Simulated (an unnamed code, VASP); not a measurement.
# Si17C48O34 (amorphous SiO2 against graphene, 6.1 A) in two plane-wave programs, part 2 of 2

One calculation is typed for both programs; each brings its own data sets. How far apart do they land? Of the first pair: The structure shown is the start of the unnamed-code relaxation below; VASP solves that cell, so the two are compared at the walk's first step.

VASP 6.6.1 and the unnamed code.

So far. Step 3 (VASP: single point, PBE with D3(BJ), start cell, pair 1): The run ends at a pressure of -1.23 GPa, with forces up to 1.2 eV/Å.

## (4) Side by side

Known differences besides the potentials themselves: the cutoff is 420 eV in the unnamed code and 520 eV in VASP (PREC = Accurate, projectors in real space). Total energies have different zeros and are not compared.

Forces on 9 of the 99 atoms, those with the largest forces and the largest differences (eV/Å; atoms numbered as in POSCAR):

```tsv
atom	unnamed code x, y, z	VASP x, y, z
Si49	-0.016, -0.654, 0.037	-0.046, -0.565, 0.092
Si50	-0.851, -0.453, 0.072	-0.722, -0.419, 0.029
Si51	-0.135, 0.684, 0.221	-0.119, 0.617, 0.218
Si52	0.686, 0.320, 0.046	0.600, 0.308, 0.040
Si58	0.226, 0.016, -1.173	0.256, 0.054, -1.209
Si62	-0.219, -0.246, 0.830	-0.219, -0.280, 0.867
Si63	0.063, 0.126, 0.929	0.068, 0.134, 0.963
Si64	0.221, 0.197, -0.603	0.229, 0.189, -0.632
O92	0.246, 0.272, -0.400	0.180, 0.291, -0.482
```

The forces differ by 22 meV/Å r.m.s., which is 11.2 % of the r.m.s. force of 0.196 eV/Å (both taken over all components).

## (5) the unnamed code: relaxation, PBE with D3(BJ)

This run makes the geometry at which the two programs are then compared. The cell compared in this pair holds 1258.46 Å³, against 1277.92 Å³ for the pair before.

The structure compared here is the end of the unnamed-code relaxation.

This is the run of step 2 again, met here at its other cell.

## (6) VASP: single point, PBE with D3(BJ), cell relaxed in part, pair 2

The same cell, functional, mesh and smearing now go to VASP, with its own data sets.

INCAR

```
SYSTEM = Si17C48O34
PREC = Accurate
ENCUT = 600
EDIFF = 1E-06
NELM = 120
ISMEAR = -1
SIGMA = 0.1
LREAL = Auto
ALGO = Normal
GGA = PE
IVDW = 12
NBANDS = 304
LORBIT = 11
LWAVE = .FALSE.
LCHARG = .FALSE.
ISIF = 2
LASPH = .TRUE.
GGA_COMPAT = .FALSE.
EFERMI = MIDGAP
KPAR = 4
```

POSCAR

```
Si17C48O34
1.0
    9.8640000000      0.0000000000      0.0000000000
    0.0000000000     12.8137100000      0.0000000000
    0.0000000000      0.0000000000      9.9566420000
C Si O
48 17 34
Direct
    0.9811100000      0.9800200000      0.0818800000
    0.1061600000      0.0354800000      0.0838900000
    0.1061400000      0.1467000000      0.0896500000
    0.9811800000      0.2021900000      0.0923500000
    0.9811700000      0.3133600000      0.0935400000
    0.1060900000      0.3687100000      0.0920200000
    0.1060500000      0.4798300000      0.0887300000
    0.9811400000      0.5352400000      0.0876500000
    0.9811200000      0.6463900000      0.0834600000
    0.1060800000      0.7019200000      0.0792000000
    0.1060900000      0.8131500000      0.0759200000
    0.9810900000      0.8686700000      0.0787700000
    0.2311200000      0.9799400000      0.0815900000
    0.3560700000      0.0354200000      0.0874600000
    0.3560700000      0.1466600000      0.0927500000
    0.2311200000      0.2021300000      0.0926200000
    0.2310600000      0.3133500000      0.0940500000
    0.3560800000      0.3687100000      0.0963000000
    0.3560600000      0.4798600000      0.0927100000
    0.2310600000      0.5352200000      0.0874900000
    0.2311000000      0.6464500000      0.0817200000
    0.3560700000      0.7018600000      0.0806200000
    0.3561400000      0.8131900000      0.0788000000
    0.2311500000      0.8687100000      0.0765800000
    0.4811000000      0.9798500000      0.0875100000
    0.6061200000      0.0354300000      0.0910200000
    0.6061400000      0.1466700000      0.0960000000
    0.4811000000      0.2021300000      0.0970800000
    0.4810900000      0.3133700000      0.0993200000
    0.6061400000      0.3687700000      0.1000100000
[... 63 atom lines left out ...]
    0.3628100000      0.5984900000      0.7282100000
    0.3615500000      0.2679500000      0.6840200000
    0.9838700000      0.8397300000      0.5740000000
    0.1497500000      0.8575000000      0.3805200000
    0.8645100000      0.3076000000      0.6862100000
    0.6281300000      0.6210600000      0.4354600000
```

KPOINTS

```
Automatic mesh
0
Gamma
2 1 2
0 0 0
```

PAW data sets: C, Si and O (PBE family, release 64).

The run is started by

```sh
$ mpirun -np 8 vasp_std
```

Numbers of over 12 decimals in the logs are rounded to 6 here.

Output:

```text
[banner, memory and clock lines left out]
running    8 mpi-ranks, on    1 nodes
[...]
[... a notice as in an earlier step ...]

 LDA part: xc-table for (Slater+PW92), standard interpolation
 POSCAR, INCAR and KPOINTS ok, starting setup
[...]
entering main loop
       N       E                     dE             d eps       ncg     rms          rms(c)
DAV:   1     0.305566035905E+04    0.30557E+04   -0.25276E+05  2432   0.156E+03
DAV:   2    -0.606197016284E+03   -0.36619E+04   -0.35268E+04  2992   0.338E+02
DAV:   3    -0.907829814089E+03   -0.30163E+03   -0.29894E+03  2896   0.991E+01
DAV:   4    -0.914419360638E+03   -0.65895E+01   -0.65628E+01  2928   0.155E+01
[...]
DAV:  18    -0.832317104212E+03    0.43242E-05   -0.95042E-06  2832   0.913E-03    0.645E-03
DAV:  19    -0.832317102179E+03    0.20334E-05   -0.48595E-06  2496   0.696E-03    0.323E-03
DAV:  20    -0.832317102037E+03    0.14122E-06   -0.20769E-06  2344   0.393E-03
   1 F= -.84476628E+03 E0= -.84476281E+03  d E =-.694280E-02
```

Parts of OUTCAR (step 6):

```text
  FREE ENERGIE OF THE ION-ELECTRON SYSTEM (eV)
  ---------------------------------------------------
  free  energy   TOTEN  =      -844.7662778680 eV

  energy  without entropy=     -844.7593350723  energy(sigma->0) =     -844.76280647

[... 1 part as in an earlier step ...]
```

The run ends at a pressure of -1.62 GPa, with forces up to 0.13 eV/Å.

## (7) Differences

What differs besides the data sets and the points named for the pairs above, as far as they apply: the cutoff is 420 eV in the unnamed code and 600 eV in VASP (PREC = Accurate, projectors in real space). Total energies have different zeros and are not compared.

The two programs side by side:

```tsv
quantity	unnamed code	VASP	difference
pressure (GPa)	-1.61	-1.62	+0.01
gap on the k mesh (eV)	1.202	1.202	0.000
```

Forces on 7 of the 99 atoms, those with the largest forces and the largest differences (eV/Å; atoms numbered as in POSCAR):

```tsv
atom	unnamed code x, y, z	VASP x, y, z
Si49	0.004, -0.012, -0.006	-0.021, 0.078, 0.049
Si50	-0.014, -0.005, -0.021	0.106, 0.028, -0.070
Si52	-0.003, -0.003, 0.008	-0.087, -0.015, -0.003
Si54	0.008, 0.004, 0.024	-0.046, -0.043, 0.054
O75	-0.006, 0.004, 0.006	0.009, 0.005, 0.095
O89	0.001, 0.008, 0.003	-0.011, 0.019, -0.083
O92	0.007, 0.000, -0.010	-0.055, 0.020, -0.088
```

The forces differ by 21 meV/Å r.m.s., which is 97.5 % of the r.m.s. force of 0.022 eV/Å (both taken over all components). A gap on the mesh is an upper bound, since the band edges may lie between its points.

## (8) Results

```yaml
r_m_s_force_difference_single_point_pbe_with_d3_bj_start_cell_pair_1: 22 meV/Å
r_m_s_force_difference_single_point_pbe_with_d3_bj_cell_relaxed_in_part_pair_2: 21 meV/Å
```

What this shows: The r.m.s. force difference is 22 meV/Å (single point, PBE with D3(BJ), start cell, pair 1), beyond the 12 meV/Å picked in this series as the mark of a large difference. What causes the difference of the single point, PBE with D3(BJ), start cell, pair 1 pair stays open here. What causes the difference of the single point, PBE with D3(BJ), cell relaxed in part, pair 2 pair stays open here. How closely two codes agree says nothing of how well the functional describes the real material.

[Lines on the potential files, build, host, timing and source positions are cut from VASP's logs without a mark.]

[Logs are printed without paths, hosts, clocks, repeated set-up lines and the standing remarks that a program may print on its own settings, such as how far it seeks lower states.]

[Hosts, paths, dates, database ids (printed as entryN), source tags and the programs' standing remarks are cut or masked in the printed files.]

[VASP runs that did not converge can be left out without a line of their own.]
